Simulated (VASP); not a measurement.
These are PBE GGA, VASP's PBE PAW potentials (set 64) (plane waves; VASP 6.6.1) values.

The input files of a VASP run:

**INCAR**
```
NUPDOWN = 1
ENCUT = 400
LREAL = Auto   ! projection in real space or not
LASPH = .True.   ! aspherical one-centre terms
SIGMA = 0.05   ! width (eV)
ALGO = Fast
EDIFFG = -0.03
ISPIN = 2   ! spin-polarised
NELM = 100   ! most electronic steps
MAGMOM = 64*0.0156
NELMIN = 4
PREC = Normal
GGA = PE   ! PBE
SYSTEM = LiZn31Se32
NSW = 60   ! most ionic steps
ISMEAR = 0
LCHARG = .False.
ISYM = 0
EDIFF = 1E-5   ! SCF stop (eV)
LWAVE = .False.
LMAXMIX = 4   ! l cut-off of mixed one-centre charges
ISIF = 2   ! forces and stress, cell fixed
IBRION = 2   ! conjugate gradients
LORBIT = 10
```

File POSCAR:
```
LiZn31Se32
1
   11.4825331932     0.0000000000     0.0000000000
    0.0000000000    11.4825331932     0.0000000000
   -0.0000000000    -0.0000000000    11.4825331932
Zn Se Li
31 32 1
Direct
  0.5000000000   0.0000000000   0.0000000000
  0.7500000000   0.2500000000   0.0000000000
  0.7500000000   0.0000000000   0.2500000000
  0.0000000000   0.0000000000   0.0000000000
  0.2500000000   0.2500000000   0.0000000000
  0.5000000000   0.5000000000   0.0000000000
  0.7500000000   0.7500000000   0.0000000000
  0.2500000000   0.0000000000   0.2500000000
  0.5000000000   0.2500000000   0.2500000000
  0.7500000000   0.5000000000   0.2500000000
  0.5000000000   0.0000000000   0.5000000000
  0.7500000000   0.2500000000   0.5000000000
  0.7500000000   0.0000000000   0.7500000000
  0.0000000000   0.5000000000   0.0000000000
  0.2500000000   0.7500000000   0.0000000000
  0.0000000000   0.2500000000   0.2500000000
  0.2500000000   0.5000000000   0.2500000000
  0.5000000000   0.7500000000   0.2500000000
  0.0000000000   0.0000000000   0.5000000000
  0.2500000000   0.2500000000   0.5000000000
  0.7500000000   0.7500000000   0.5000000000
  0.2500000000   0.0000000000   0.7500000000
  0.5000000000   0.2500000000   0.7500000000
  0.7500000000   0.5000000000   0.7500000000
  0.0000000000   0.7500000000   0.2500000000
  0.0000000000   0.5000000000   0.5000000000
  0.2500000000   0.7500000000   0.5000000000
  0.0000000000   0.2500000000   0.7500000000
  0.2500000000   0.5000000000   0.7500000000
  0.5000000000   0.7500000000   0.7500000000
  0.0000000000   0.7500000000   0.7500000000
  0.6250000000   0.1250000000   0.1250000000
  0.8750000000   0.3750000000   0.1250000000
  0.8750000000   0.1250000000   0.3750000000
  0.1250000000   0.1250000000   0.1250000000
  0.3750000000   0.3750000000   0.1250000000
  0.6250000000   0.6250000000   0.1250000000
  0.8750000000   0.8750000000   0.1250000000
  0.3750000000   0.1250000000   0.3750000000
  0.6254110000   0.3791210000   0.3785040000
  0.8750000000   0.6250000000   0.3750000000
  0.6250000000   0.1250000000   0.6250000000
  0.8750000000   0.3750000000   0.6250000000
  0.8750000000   0.1250000000   0.8750000000
  0.1250000000   0.6250000000   0.1250000000
  0.3750000000   0.8750000000   0.1250000000
  0.1250000000   0.3750000000   0.3750000000
  0.3759330000   0.6266830000   0.3753560000
  0.6250000000   0.8750000000   0.3750000000
  0.1250000000   0.1250000000   0.6250000000
  0.3760700000   0.3791300000   0.6264600000
  0.6229020000   0.6213890000   0.6265330000
  0.8750000000   0.8750000000   0.6250000000
  0.3750000000   0.1250000000   0.8750000000
  0.6250000000   0.3750000000   0.8750000000
  0.8750000000   0.6250000000   0.8750000000
  0.1250000000   0.8750000000   0.3750000000
  0.1250000000   0.6250000000   0.6250000000
  0.3750000000   0.8750000000   0.6250000000
  0.1250000000   0.3750000000   0.8750000000
  0.3750000000   0.6250000000   0.8750000000
  0.6250000000   0.8750000000   0.8750000000
  0.1250000000   0.8750000000   0.8750000000
  0.4995310000   0.4975700000   0.5034010000
```

KPOINTS:
```
Regular mesh
0
Gamma
1 1 1
```

POTCAR, in this order: Zn Se Li (PBE.64 set). Program: vasp_gam.

**Question.** What will the output report for the largest plane-wave count and the FFT grid (NGX, NGY, NGZ)?

**Answer.** 
| Item | Result |
|---|---|
| largest plane-wave count | 13805 |
| FFT grid (NGX, NGY, NGZ) | 56 × 56 × 56 |

The cell is a supercell with a defect, built from ZnSe (zinc blende): Li_Zn.
